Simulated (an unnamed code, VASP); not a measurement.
**Cross-check of InP between VASP and the unnamed code**

Aim: how closely do two programs agree when they are given the same cell, functional and k mesh? The cell is generated by rule, not measured, and may not be a known phase. The structure shown is the end of the unnamed-code relaxation below.

Calculated with the unnamed code; plane waves, with VASP 6.6.1 beside it; r2SCAN.

## Step 1: The starting structure

It takes space group I-4m2 (No. 119, tetragonal). Conventional cell: a = 4.133 Å, b = 4.133 Å, c = 5.971 Å, α = 90.00°, β = 90.00°, γ = 90.00°. In has 4 P at 2.55 Å nearest. P has 4 In at 2.55 Å nearest. Farther neighbours are not listed.

## Step 2: unnamed code: relaxation, r2SCAN

The unnamed code runs on its default PAW (the set named soft_2) files.

This run makes the geometry at which the two programs are then compared.

The input, input.yaml:

```yaml
crystal:
  lattice:
    - [4.133, 0.0, 0.0]
    - [0.0, 4.133, 0.0]
    - [0.0, 0.0, 6.0405387427]
  atoms:
    - { symbol: In, position: [0.0, 0.0, 0.0] }
    - { symbol: P, position: [0.5, 0.0, 0.25] }
    - { symbol: In, position: [0.5, 0.5, 0.5] }
    - { symbol: P, position: [0.0, 0.5, 0.75] }
kpoints:
  mp_grid: { grid: [6, 6, 4] }
scf:
  occupations: { method: fixed }
  max_iter: 120
hamiltonian:
  xc: r2scan
output: {}
relax:
  f_tol: 0.01
  max_steps: 40
  cell: { fix: [a, b, angles] }
```

Started as:

```bash
$ dft run input.yaml --threads 4 --pin off --max-ram 10240MiB --backend cpu --events-out ev --progress --plain --runs-dir out
```

Numbers of over 12 decimals in the logs are rounded to 6 here.

Log:

```text
Engine: dft, aarch64-unknown-linux-gnu
Pseudopotentials: kind: paw
Pseudopotential: In, paw, valence charge 13, recommended cutoff 500 eV (meta_gga), In.paw
Pseudopotential: P, paw, valence charge 5, recommended cutoff 500 eV (meta_gga), P.paw
Functional definition: r2SCAN
  parameter k0 = 0.174
  parameter k1 = 0.065
  parameter a1 = 4.9479
  exchange = r2scan_x(k0 = k0, k1 = k1, a1 = a1)
  correlation = r2scan_c
Crystal: 4 atoms, lattice volume = 103.183 Å³
Basis set: ecut = 500 eV, 2615 PW (Γ), exchange–correlation on 128×128×180 points (64 copies of the dense FFT grid, shifted against one another)
Bands: 22, of which v1, the nominal top of the filled ones, is band 18 counted from 1 (17 counted from 0)
Symmetry: 16 space group operations
Space group: I-4m2 (ITA 119), of the structure as read, at distance tolerance 4.7e-5 Å
k-points: 30 of 144 (time reversal used)
Non-local potential: In, projectors of the file, l = 0: 2, l = 1: 2, l = 2: 2, l = 3: 2
Non-local potential: P, projectors of the file, l = 0: 2, l = 1: 2, l = 2: 2
PAW form: soft (Blöchl's): semilocal exchange-correlation on the pseudo side does not see the compensation charge
PAW frozen core: In, regenerated for the run's functional (the file was generated under x = pbe(κ = 0.804, μ = 0.219515), c = pbe(β = 0.066725))
PAW frozen core: P, regenerated for the run's functional (the file was generated under x = pbe(κ = 0.804, μ = 0.219515), c = pbe(β = 0.066725))
PAW one-centre angular grid: In, 590 points (default); XC on 289 of its mesh's 2783 points in the sphere
PAW one-centre angular grid: P, 302 points (default); XC on 160 Gauss nodes
Initial density: superposition of atomic densities (neutral atoms: chi_scale 0, normalization atom), corrected by the library's trained network
Initial wavefunctions: pseudopotential atomic-orbital guess
Functional: x = r2scan, c = r2scan; τ floored in thin density (d = 2e-4 eV/Å³)
SCF iter   1: F=—  HF=-12743.446057 eV  |F-HF|=—  |Δ(HF+E_count)|=         —  Δρ=6.69e-3  dr2=3.57e-2  dr2_τ=2.05e-2  ethr=1.77e-3  ⟨swp⟩=5.0  Hψ=2994  notcnv=0  defer=56
preconditioner: auto → Resta (q_TF=auto, 2.289 Å⁻¹)  ε∞=3.5  [insulator: Δε(μ)=0.900 eV  Ē_g=13.970 eV  n_scr=20 (ndim 8)  ℏωp=21.9 eV  f_vac=0.024  ε∞_Penn≈3.5]
SCF iter   2: F=—  HF=-12743.459043 eV  |F-HF|=—  |Δ(HF+E_count)|=   1.30e-2  Δρ=2.48e-3  dr2=4.06e-3  dr2_τ=2.06e-4  ethr=9.91e-5  ⟨swp⟩=2.9  Hψ=1532  notcnv=0  defer=60
SCF iter   3: F=—  HF=-12743.459363 eV  |F-HF|=—  |Δ(HF+E_count)|=   3.20e-4  Δρ=9.05e-4  dr2=6.89e-4  dr2_τ=1.54e-5  ethr=1.13e-5  ⟨swp⟩=2.6  Hψ=1061  notcnv=0  defer=60
SCF iter   4: F=—  HF=-12743.459519 eV  |F-HF|=—  |Δ(HF+E_count)|=   1.56e-4  Δρ=1.10e-4  dr2=1.82e-5  dr2_τ=5.07e-7  ethr=1.91e-6  ⟨swp⟩=2.7  Hψ=1026  notcnv=0  defer=60
SCF iter   5: F=—  HF=-12743.459522 eV  |F-HF|=—  |Δ(HF+E_count)|=   3.44e-6  Δρ=2.73e-5  dr2=7.13e-7  dr2_τ=2.39e-8  ethr=5.05e-8  ⟨swp⟩=2.0  Hψ=1188  notcnv=0  defer=56
SCF iter   6: F=-12743.459522 eV  HF=-12743.459522 eV  |F-HF|=2.02e-9  |Δ(HF+E_count)|=   1.33e-7  Δρ=4.47e-6  dr2=3.07e-8  dr2_τ=1.96e-9  ethr=2.78e-10  ⟨swp⟩=5.6  Hψ=2638  notcnv=0
SCF 1 converged in 6 iterations: F = -12743.459522 eV  dr2 = 3.07e-8
  greatest PAW one-centre occupation: 0.981 electrons in one spin orbital (limit 2), on the In atom at site 2 (counted from 0), in its partial waves of l = 2
relax step   1: F+E_penalty+E_count = -12743.45952231 eV  Δ(F+E_penalty+E_count) = +0.000e0 eV  max|allowed force component| = 1.388e-17 eV/Å  Δτ_max = 0.0000 Å  P = -0.118 GPa  Ω = 103.183 Å³  fix = [a, b, alpha, beta, gamma]  reactions: a +0.429, b +0.429 GPa  (6 SCF iters, dr2 threshold 1.00e-7 eV, accepted)
[...]
relax step   2: F+E_penalty+E_count = -12743.46394356 eV  Δ(F+E_penalty+E_count) = -4.421e-3 eV  max|allowed force component| = 6.245e-17 eV/Å  Δτ_max = 0.0000 Å  P = +0.895 GPa  Ω = 101.730 Å³  energy of the carried Pulay correction = +1.357e-4 eV  fix = [a, b, alpha, beta, gamma]  reactions: a +1.205, b +1.205 GPa  (7 SCF iters, dr2 threshold 4.00e-7 eV, accepted)
[...]
relax step   3: F+E_penalty+E_count = -12743.46414497 eV  Δ(F+E_penalty+E_count) = -2.014e-4 eV  max|allowed force component| = 9.541e-17 eV/Å  Δτ_max = 0.0000 Å  P = +0.703 GPa  Ω = 101.998 Å³  energy of the carried Pulay correction = +1.105e-4 eV  fix = [a, b, alpha, beta, gamma]  reactions: a +1.056, b +1.056 GPa  (4 SCF iters, dr2 threshold 1.88e-7 eV, accepted)
[...]
relax step   4: F+E_penalty+E_count = -12743.46404366 eV  Δ(F+E_penalty+E_count) = +1.013e-4 eV  max|allowed force component| = 8.674e-17 eV/Å  Δτ_max = 0.0000 Å  P = +0.702 GPa  Ω = 101.998 Å³  fix = [a, b, alpha, beta, gamma]  reactions: a +1.055, b +1.055 GPa  stress off target by 5.15e-3 GPa on what of the cell is left free  SCF on the basis re-selected at this cell (its energy is not comparable with the rows above)  (5 SCF iters)
basis re-selected at this cell: Δ(F+E_penalty+E_count) = +1.013e-4 eV, ΔP = -0.001 GPa vs the last step (what re-selecting the basis moved, of the pressure what is left beyond the Pulay correction that the steps carried, after the strain that the cell walked since its last selection, with what the two solves' SCF thresholds leave and, on support functions, any second-order correction that the steps lacked; it is no m [...]
SCF converged after 5 iterations
Free energy (F): -12743.464044 eV
Harris-Foulkes:  -12743.464044 eV  (|F-HF|=5.46e-12)
Internal energy: -12743.464044 eV  (E = F + TS)
E sigma→0 (E₀):  -12743.464044 eV
Fermi energy:    6.688658 eV
--- Per-component energies (eV) ---
  E_band       = -128.201306
  E_kinetic    = 626.013266
  E_local      = -2815.052450  (includes V_loc(G=0)·N_el)
  E_nonlocal   = 803.102979
  E_hartree    = 1112.198375
  E_xc         = -517.823349
  E_vxc        = -342.223609  (∫ρ·V_xc dr)
  E_paw        = -9522.795502  (= ΣΔE_a)
  E_vpaw       = -644.870548  (= ΣTr[D̂ρ^β])
  E_aug_tail   = 0.000017  (compensation charges beyond the density's cutoff)
  E_vtau       = 20.432329  (kinetic-family band-sum trace: ∫τ·v_τ [+ j·A + Jᵃ·Aᵃ] dr)
  E_ewald      = -2430.856787
  E_core_change = 1.749407  (= ΣΔE_core)
  E_smearing   = -0.000000  (= −TS)
  E_closure    = 0.000000  (closes the sum)
  Σ components = -12743.464044   (vs F -12743.464044, Δ=0.00e0)
--- Forces (eV/Å), atoms counted from 1 ---
  atom   1  In     0.00000000    -0.00000000     0.00000000
  atom   2  P     -0.00000000     0.00000000    -0.00000000
  atom   3  In     0.00000000    -0.00000000     0.00000000
  atom   4  P     -0.00000000     0.00000000    -0.00000000
  max |Σ_I F_I| component: 5.55e-17 eV/Å
--- Stress (GPa, compression-positive) ---
        1.055274      -0.000000       0.000000
       -0.000000       1.055274      -0.000000
        0.000000      -0.000000      -0.005147
  P = ⅓ Tr σ = 0.7018 GPa (7.018 kbar)
--- Relaxed structure (3 steps of the walk, 3 accepted, 1 SCFs on fresh bases) ---
  F+E_penalty+E_count = -12743.46404366 eV   max|allowed force component| = 8.674e-17 eV/Å   (the final SCF, on the basis selected at the relaxed cell)
  cell:  # Å, volume = 101.9985 Å³
    - [4.133, 0.0, 0]
    - [0.0, 4.133, 0]
    - [0, 0, 5.971218]
  atoms:
    - { symbol: In, position: [0, 0, 0] }
    - { symbol: P, position: [0.5, 0, 0.25] }
    - { symbol: In, position: [0.5, 0.5, 0.5] }
    - { symbol: P, position: [0, 0.5, 0.750000] }
```

It took 12 s on 4 threads of Arm Neoverse V2, shared host; peak memory 0.54 GiB.

## Step 3: VASP: single point, r2SCAN

The same cell, functional and mesh now go to VASP, with its own data sets.

Lines of VASP's logs that name or quote its potential files are left out.

The input, INCAR:

```
SYSTEM = InP
PREC = Accurate
ENCUT = 550
EDIFF = 1E-06
NELM = 120
ISMEAR = 0
SIGMA = 0.01
LREAL = .FALSE.
ALGO = Normal
METAGGA = R2SCAN
LASPH = .TRUE.
NBANDS = 24
LORBIT = 11
LWAVE = .FALSE.
LCHARG = .FALSE.
ISIF = 2
GGA_COMPAT = .FALSE.
EFERMI = MIDGAP
LMIXTAU = .TRUE.
KPAR = 2
```

The input, POSCAR:

```
InP
1.0
    4.1330000000      0.0000000000      0.0000000000
    0.0000000000      4.1330000000      0.0000000000
    0.0000000000      0.0000000000      5.9712176623
In P
2 2
Direct
    0.0000000000      0.0000000000      0.0000000000
    0.5000000000      0.5000000000      0.5000000000
    0.5000000000      0.0000000000      0.2500000000
    0.0000000000      0.5000000000      0.7500000000
```

The input, KPOINTS:

```
Automatic mesh
0
Gamma
6 6 4
0 0 0
```

The projector-augmented-wave data sets are In_d and P (PBE family, release 64).

Started as:

```bash
$ mpirun -np 2 vasp_std
```

Log:

```text
[banner, memory and clock lines left out]
running    2 mpi-ranks, on    1 nodes
 distrk:  each k-point on    1 cores,    2 groups
 distr:  one band on    1 cores,    1 groups

 POSCAR found type information on POSCAR InP
 POSCAR found :  2 types and       4 ions
|                                                                             |
|               ----> ADVICE to this user running VASP <----                  |
|                                                                             |
|     You enforced a specific xc type in the INCAR file but a different       |
|     [... a line on the potential file left out ...]
|     I HOPE YOU KNOW WHAT YOU ARE DOING!                                     |
|                                                                             |

 LDA part: xc-table for (None), standard interpolation
 POSCAR, INCAR and KPOINTS ok, starting setup
 FFT: planning ... GRIDC
 FFT: planning ... GRID_SOFT
 FFT: planning ... GRID
 WAVECAR not read
 entering main loop
       N       E                     dE             d eps       ncg     rms          rms(c)
DAV:   1     0.257920770190E+03    0.25792E+03   -0.17747E+04  1440   0.181E+03
DAV:   2    -0.417268408807E+02   -0.29965E+03   -0.29272E+03  1512   0.426E+02
DAV:   3    -0.706443351613E+02   -0.28917E+02   -0.28685E+02  1856   0.147E+02
DAV:   4    -0.717300162344E+02   -0.10857E+01   -0.10848E+01  1728   0.301E+01
DAV:   5    -0.717988386189E+02   -0.68822E-01   -0.68819E-01  2528   0.626E+00    0.105E+01
DAV:   6    -0.666746453976E+02    0.51242E+01   -0.42242E+00  1896   0.400E+01    0.567E+00
DAV:   7    -0.635158535546E+02    0.31588E+01   -0.10061E+00  1472   0.106E+01    0.271E+00
DAV:   8    -0.644695084570E+02   -0.95365E+00   -0.12476E+00  1472   0.869E+00    0.183E+00
DAV:   9    -0.645107255168E+02   -0.41217E-01   -0.91236E-02  1832   0.278E+00    0.101E+00
DAV:  10    -0.645468880320E+02   -0.36163E-01   -0.80105E-02  1648   0.234E+00    0.257E-01
DAV:  11    -0.645823990292E+02   -0.35511E-01   -0.41183E-02  1472   0.168E+00    0.237E-01
DAV:  12    -0.645829792672E+02   -0.58024E-03   -0.38108E-03  1672   0.520E-01    0.290E-01
DAV:  13    -0.645815087858E+02    0.14705E-02   -0.93821E-04  1936   0.242E-01    0.307E-01
DAV:  14    -0.645132341770E+02    0.68275E-01   -0.49689E-02  1448   0.161E+00    0.403E-01
[...]
DAV:  18    -0.645837608072E+02   -0.10555E-03   -0.10098E-04  1584   0.786E-02    0.631E-02
DAV:  19    -0.645837772180E+02   -0.16411E-04   -0.12637E-05  1640   0.316E-02    0.506E-02
DAV:  20    -0.645837966989E+02   -0.19481E-04   -0.54110E-06  1568   0.249E-02    0.482E-02
DAV:  21    -0.645838305293E+02   -0.33830E-04   -0.24134E-05  1528   0.400E-02    0.315E-02
DAV:  22    -0.645838267170E+02    0.38123E-05   -0.12176E-05  1520   0.353E-02    0.372E-03
DAV:  23    -0.645838333659E+02   -0.66489E-05   -0.13585E-06  1112   0.907E-03    0.906E-03
DAV:  24    -0.645838349580E+02   -0.15921E-05   -0.62716E-07  1112   0.795E-03    0.108E-02
DAV:  25    -0.645838348440E+02    0.11403E-06   -0.24087E-07   864   0.615E-03
   1 F= -.64583835E+02 E0= -.64583835E+02  d E =0.000000E+00
```

From OUTCAR (step 3):

```text
ion  position               nearest neighbor table
   1  0.000  0.000  0.000-   3 2.55   4 2.55   4 2.55   3 2.55
   2  0.500  0.500  0.500-   3 2.55   4 2.55   3 2.55   4 2.55
   3  0.500  0.000  0.250-   1 2.55   2 2.55   2 2.55   1 2.55
   4  0.000  0.500  0.750-   1 2.55   2 2.55   1 2.55   2 2.55

  LATTYP: Found a simple tetragonal cell.
 ALAT       =     4.1330000000
 C/A-ratio  =     1.4447659478

 Subroutine GETGRP returns: Found  8 space group operations
 (whereof  8 operations were pure point group operations)

The static configuration has the point symmetry D_2d.

 Found     30 irreducible k-points:

   k-points           NKPTS =     30   k-points in BZ     NKDIM =     30   number of bands    NBANDS=     24

   dimension x,y,z NGX =    32 NGY =   32 NGZ =   48
   dimension x,y,z NGXF=    64 NGYF=   64 NGZF=   96

   ENCUT  =  550.0 eV  40.42 Ry    6.36 a.u.   7.90  7.90 11.42*2*pi/ulx,y,z

   NELECT =      36.0000    total number of electrons

 k-points in reciprocal lattice and weights: Automatic mesh
   0.00000000  0.00000000  0.00000000       0.007
   0.16666667  0.00000000  0.00000000       0.028
   0.33333333  0.00000000  0.00000000       0.028
   0.50000000  0.00000000  0.00000000       0.014
   0.16666667  0.16666667  0.00000000       0.028
   0.33333333  0.16666667  0.00000000       0.056
   0.50000000  0.16666667  0.00000000       0.028
   0.33333333  0.33333333  0.00000000       0.028
   0.50000000  0.33333333  0.00000000       0.028
[...]
0.50000000  0.33333333  0.50000000       0.028
   0.50000000  0.50000000  0.50000000       0.007

 average (electrostatic) potential at core
       1-101.3562       2-101.3562       3 -85.8710       4 -85.8710

 E-fermi :   5.4324

 k-point     1 :       0.0000    0.0000    0.0000
  band No.  band energies     occupation
    ...
     14       2.5881      2.00000
     15       2.5881      2.00000
     16       4.7966      2.00000
     17       4.9057      2.00000
     18       4.9057      2.00000
     19       5.9591      0.00000
     20       6.9811      0.00000
     21       7.5532      0.00000
     22       9.2992      0.00000
     23       9.2992      0.00000
    ...

 k-point     2 :       0.1667    0.0000    0.0000
  band No.  band energies     occupation
    ...
     14       1.8955      2.00000
     15       2.7673      2.00000
     16       3.3158      2.00000
     17       4.2840      2.00000
     18       4.8134      2.00000
     19       7.0680      0.00000
     20       7.3916      0.00000
     21       8.6553      0.00000
     22       9.1879      0.00000
     23       9.5010      0.00000
    ...

 k-point     3 :       0.3333    0.0000    0.0000
  band No.  band energies     occupation
    ...
     14       1.3982      2.00000
     15       1.4444      2.00000
     16       3.0991      2.00000
     17       3.2567      2.00000
     18       4.4849      2.00000
     19       7.9033      0.00000
     20       7.9402      0.00000
     21       9.5907      0.00000
     22      10.0620      0.00000
     23      10.3856      0.00000
    ...

  Total        0.6073688      0.6073688     -0.0762114      0.0000000      0.0000000     -0.0000000
  in kB        9.5404614      9.5404614     -1.1971176      0.0000000      0.0000000     -0.0000000
  external PRESSURE =       5.9612684 kB  Pullay stress =       0.0000000 kB

  energy-cutoff  :      550.00
  volume of cell :      102.00
      direct lattice vectors                 reciprocal lattice vectors
     4.133000000  0.000000000  0.000000000     0.241954996  0.000000000  0.000000000
     0.000000000  4.133000000  0.000000000     0.000000000  0.241954996  0.000000000
     0.000000000  0.000000000  5.971217662     0.000000000  0.000000000  0.167470030

 POSITION                                       TOTAL-FORCE (eV/Angst)
 -----------------------------------------------------------------------------------
      0.00000      0.00000      0.00000        -0.000000      0.000000     -0.000000
      2.06650      2.06650      2.98561         0.000000     -0.000000     -0.000000
      2.06650      0.00000      1.49280         0.000000     -0.000000      0.000000
      0.00000      2.06650      4.47841         0.000000     -0.000000      0.000000
 -----------------------------------------------------------------------------------
    total drift:                                0.000000      0.000000     -0.000000

  FREE ENERGIE OF THE ION-ELECTRON SYSTEM (eV)
  ---------------------------------------------------
  free  energy   TOTEN  =       -64.5838348440 eV

  energy  without entropy=      -64.5838348440  energy(sigma->0) =      -64.58383484

 total charge
# of ion       s       p       d       tot
------------------------------------------
    1        0.816   0.790   9.902  11.508
    2        0.816   0.790   9.902  11.508
    3        1.017   1.511   0.000   2.528
    4        1.017   1.511   0.000   2.528
--------------------------------------------------
tot          3.666   4.603  19.804  28.073

[... 3 further parts left out ...]
```

The run ends at a pressure of 0.60 GPa.

## Step 4: Side by side

Known differences besides the potentials themselves: VASP keeps PBE cores, the unnamed code makes them for the functional; fixed occupations in the unnamed code, narrow Gaussian smearing in VASP; the cutoff is 500 eV in the unnamed code and 550 eV in VASP; the unnamed code's pressure holds a Pulay correction, VASP's none. Total energies have different zeros and are not compared.

Compared:

| quantity | unnamed code | VASP | difference |
| --- | --- | --- | --- |
| pressure (GPa) | 0.70 | 0.60 | +0.11 |
| gap on the k mesh (eV) | 1.049 | 1.053 | -0.004 |

A gap on the mesh is an upper bound, since the band edges may lie between its points.

## Step 5: Results

* difference in gap on the k mesh (single point, r2SCAN): -0.0039 eV

The difference in gap on the k mesh is -0.0039 eV (single point, r2SCAN), within the 0.08 eV picked in this series as the mark of a large difference. How closely two codes agree says nothing of how well the functional describes the real material.

[Lines on the potential files, build, host, timing and source positions are cut from VASP's logs without a mark.]

[Logs are printed without paths, hosts, clocks, repeated set-up lines and the standing remarks that a program may print on its own settings, such as how far it seeks lower states.]

[Hosts, paths, dates, database ids (printed as entryN), source tags and the programs' standing remarks are cut or masked in the printed files.]

[VASP runs that did not converge can be left out without a line of their own.]
